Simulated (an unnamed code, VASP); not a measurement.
# Two plane-wave programs on AlNiC

The input INCAR:

```
PREC = Accurate
ENCUT = 520
EDIFF = 1E-6
ISMEAR = -1
SIGMA = 0.1
LREAL = False
LASPH = True
NELM = 60
ALGO = Normal
ISIF = 2
LWAVE = False
LCHARG = True
GGA = PE
LELF = True
LVHAR = True
NBANDS = 26
```

KPOINTS

```
Automatic mesh
0
Gamma
  6 6 6
```

File POSCAR:

```
AlNiC
1.0
    0.0000000000      3.4022370000      0.0000000000
    3.4022370000      0.0000000000      0.0000000000
    1.7011190000      1.7011190000     -5.8555690000
Ni Al C
2 2 2
Direct
    0.5829000000      0.5829000000      0.8342000000
    0.3329000000      0.8329000000      0.3342000000
    0.1686000000      0.1686000000      0.6628000000
    0.9186000000      0.4186000000      0.1628000000
    0.0000000000      0.0000000000      0.0000000000
    0.7500000000      0.2500000000      0.5000000000
```

Input for the unnamed code:

```yaml
crystal:
  lattice:
    - [0.0, 3.402237, 0.0]
    - [3.402237, 0.0, 0.0]
    - [1.701119, 1.701119, -5.855569]
  atoms:
    - { symbol: Ni, position: [0.5829, 0.5829, 0.8342] }
    - { symbol: Ni, position: [0.3329, 0.8329, 0.3342] }
    - { symbol: Al, position: [0.1686, 0.1686, 0.6628] }
    - { symbol: Al, position: [0.9186, 0.4186, 0.1628] }
    - { symbol: C, position: [0.0, 0.0, 0.0] }
    - { symbol: C, position: [0.75, 0.25, 0.5] }
  symmetry: { tolerance: 0.0003 }
kpoints:
  mp_grid: { grid: [6, 6, 6], shift: [0, 0, 0] }
magnetization:
  spin_polarized: false
scf:
  occupations: { method: fermi_dirac }
hamiltonian:
  pseudopotentials: { kind: paw }
  xc: pbe
basis:
  ecutwfc: 420
  ecutrho_ratio: 12
output:
  forces: true
  stress: true
  eigenvalues: true
```

The cell was built by a generator and needn't be a form met in nature.

Alike in both runs: task single point; functional PBE; k mesh 6 × 6 × 6; no spin polarisation.

|  | VASP | unnamed code |
| --- | --- | --- |
| version | VASP 6.6.1 | unnamed code |
| potentials or method | VASP PAW PBE potentials, release 64 (Ni, Al, C) | PAW plane waves |
| plane-wave cutoff (eV) | 520 | 420 |
| occupations | fermi-dirac, width 0.1 eV | fermi-dirac |
| valence electrons in the cell | 34 | 50 |

```tsv
	VASP	unnamed code	unnamed code less VASP
gap on the k mesh at the Fermi level (eV)	none	none	-
pressure (GPa)	-1.6	-1.7	-0.07
largest component of the traceless stress (GPa)	0.42	0.38	-0.040
rms of the force components (eV/Å)	0.159	0.159	0.0000
```

Atom by atom the forces differ by 0.001 eV/Å (rms over components). A gap of «none» marks a metal or a gap that the smearing closes. The two sets of potentials don't hold the same shells in valence.

Spin polarisation is off, so any magnetic state and its effect on volume and gap are missing.
